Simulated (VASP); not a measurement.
OSZICAR of a VASP run on ZnS (relaxed from the zinc blende structure, space group F-43m):

File OSZICAR:
```
       N       E                     dE             d eps       ncg     rms          rms(c)
DAV:   1     0.894043579273E+02    0.89404E+02   -0.93507E+03   910   0.178E+03
DAV:   2    -0.182181546828E+01   -0.91226E+02   -0.87347E+02   985   0.295E+02
DAV:   3    -0.742654343166E+01   -0.56047E+01   -0.55808E+01  1145   0.751E+01
DAV:   4    -0.749283538439E+01   -0.66292E-01   -0.66273E-01  1000   0.841E+00
DAV:   5    -0.749375258388E+01   -0.91720E-03   -0.91717E-03  1135   0.101E+00    0.116E+01
DAV:   6    -0.702066824404E+01    0.47308E+00   -0.12704E+00  1108   0.488E+01    0.846E+00
DAV:   7    -0.699419594895E+01    0.26472E-01   -0.57894E-01   945   0.925E+00    0.387E+00
DAV:   8    -0.698914700995E+01    0.50489E-02   -0.10267E-02  1182   0.177E+00    0.101E+00
DAV:   9    -0.698816511708E+01    0.98189E-03   -0.22886E-03  1040   0.690E-01    0.113E-01
DAV:  10    -0.698816712370E+01   -0.20066E-05   -0.20873E-04  1063   0.205E-01    0.966E-02
DAV:  11    -0.698819113253E+01   -0.24009E-04   -0.33922E-05   955   0.798E-02    0.434E-02
DAV:  12    -0.698819031208E+01    0.82045E-06   -0.11060E-05  1395   0.950E-02    0.107E-02
DAV:  13    -0.698819021380E+01    0.98280E-07   -0.12358E-06   545   0.147E-02
   1 F= -.12515893E+01 E0= -.12515893E+01  d E =-.125159E+01
```

Q: Which electronic solver shows in the log?

A: It is blocked Davidson (ALGO = Normal, or the opening steps of other solvers). The INCAR had ALGO = Normal.

Q: Can the final energy be trusted as converged?

A: The run converged. It stopped with EDIFF = 1E-6, NELM = 100, NSW = 40 and EDIFFG = -0.02 after 1 ionic step (PBEsol GGA, plane waves, VASP's PBE PAW potentials (set 64)).

The structure was generated: ZnS was put into the zinc blende type (F-43m), its known sphalerite phase at ambient pressure; under strong compression ZnS turns to rock salt. This run is itself a relaxation under an external pressure of 30 GPa (PSTRESS = 300), so F in the last line is the enthalpy E + pV, while the energy E is that of the last DAV line.
